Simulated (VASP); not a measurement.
VASP ran on this input.

**INCAR**
```
SYSTEM = SrTe
PREC = Accurate
ENCUT = 400
EDIFF = 1E-6
NELM = 100
ALGO = Normal
LREAL = .FALSE.
LASPH = .TRUE.
ISMEAR = 0
SIGMA = 0.05
GGA = PE
LMAXMIX = 4
LWAVE = .FALSE.
LCHARG = .FALSE.
ISIF = 2
IBRION = 2
NSW = 0
EDIFFG = -0.01
```

**KPOINTS**
```
Automatic mesh
0
Gamma
5 5 5
0 0 0
```

### POSCAR
```
SrTe
1
    0.0000000000     3.3966000000     3.3966000000
    3.3966000000     0.0000000000     3.3966000000
    3.3966000000     3.3966000000     0.0000000000
Sr Te
1 1
Direct
 -0.0103044221   0.0103044221   0.0250250250
  0.5000000000   0.5000000000   0.5000000000
```

POTCAR, in this order: Sr_sv Te (PBE.64 set). Program: vasp_std.

The resulting files:

standard output:
```
 POSCAR found type information on POSCAR SrTe
 POSCAR found :  2 types and       2 ions
 Reading from existing POTCAR
 Reading from existing POTCAR
 LDA part: xc-table for (Slater+PW92), standard interpolation
 POSCAR, INCAR and KPOINTS ok, starting setup
 WAVECAR not read
 entering main loop
       N       E                     dE             d eps       ncg     rms          rms(c)
DAV:   1     0.615078412130E+02    0.61508E+02   -0.60017E+03   936   0.930E+02
DAV:   2    -0.423290845057E+01   -0.65741E+02   -0.61952E+02  1140   0.187E+02
DAV:   3    -0.818784395512E+01   -0.39549E+01   -0.39356E+01  1420   0.413E+01
DAV:   4    -0.834844597899E+01   -0.16060E+00   -0.16047E+00  1392   0.753E+00
DAV:   5    -0.835077182758E+01   -0.23258E-02   -0.23257E-02  1344   0.882E-01    0.138E+01
DAV:   6    -0.823596490803E+01    0.11481E+00   -0.22852E-01  1164   0.266E+00    0.832E+00
DAV:   7    -0.823993982062E+01   -0.39749E-02   -0.24824E-01  1280   0.313E+00    0.105E+00
DAV:   8    -0.823962989994E+01    0.30992E-03   -0.30626E-02  1156   0.866E-01    0.296E-01
DAV:   9    -0.823988243239E+01   -0.25253E-03   -0.10421E-03  1220   0.256E-01    0.101E-01
DAV:  10    -0.824012222746E+01   -0.23980E-03   -0.21516E-04  1176   0.100E-01    0.201E-02
DAV:  11    -0.824014924867E+01   -0.27021E-04   -0.29010E-05  1208   0.354E-02    0.336E-02
DAV:  12    -0.824015052363E+01   -0.12750E-05   -0.23784E-06  1232   0.930E-03    0.365E-03
DAV:  13    -0.824015075029E+01   -0.22666E-06   -0.53998E-07   860   0.448E-03
   1 F= -.82401508E+01 E0= -.82401508E+01  d E =-.367521E-21
```

File OUTCAR:
```
------------------------ aborting loop because EDIFF is reached ----------------------------------------
  FORCE on cell =-STRESS in cart. coord.  units (eV):
  Direction    XX          YY          ZZ          XY          YZ          ZX
  --------------------------------------------------------------------------------------
  Total       -0.2447911     -0.4321616     -0.4710043     -0.0185963      0.0000000      0.0000000
  in kB       -5.0042955     -8.8347357     -9.6288019     -0.3801672      0.0000000      0.0000000
  external PRESSURE =      -7.8226110 kB  Pullay stress =       0.0000000 kB
  volume of cell :       78.37
      direct lattice vectors                 reciprocal lattice vectors
     0.000000000  3.396600000  3.396600000    -0.147206030  0.147206030  0.147206030
     3.396600000  0.000000000  3.396600000     0.147206030 -0.147206030  0.147206030
     3.396600000  3.396600000  0.000000000     0.147206030  0.147206030 -0.147206030
 POSITION                                       TOTAL-FORCE (eV/Angst)
 -----------------------------------------------------------------------------------
      0.12000      3.44660      3.39660        -0.251123     -0.099402      0.000000
      3.39660      3.39660      3.39660         0.251123      0.099402      0.000000
 -----------------------------------------------------------------------------------
    total drift:                                0.000020     -0.000007      0.000000
  FREE ENERGIE OF THE ION-ELECTRON SYSTEM (eV)
  ---------------------------------------------------
  free  energy   TOTEN  =        -8.2401507503 eV

  energy  without entropy=       -8.2401507503  energy(sigma->0) =       -8.24015075
```
(Selected blocks of OUTCAR.)

Problem. Read input and log: which fault does this run have?
(A) NSW = 0, so the ions never move
(B) LSORBIT needs the non-collinear program vasp_ncl
(C) the Γ-only program was given a k-mesh
(D) the tetrahedron method needs a mesh, and KPOINTS holds a single point

Solution. A, NSW = 0, so the ions never move. The run ends without an error. Against the sound run, the energy per atom (σ→0) rises by 0.009 eV/atom; the pressure goes up by 0.14 GPa; the largest force goes up by 0.265 eV/Å; the band gap rises by 0.03 eV.

To mend it, set NSW = 40.

The mended run (PBE GGA, plane waves, VASP's PBE PAW potentials (set 64)) converges, and its OSZICAR ends with
```
   4 F= -.82574202E+01 E0= -.82574202E+01  d E =-.172694E-01
```

The compound is SrTe in the rock salt structure. The cell was not relaxed at this level, atoms are displaced from their ideal sites.
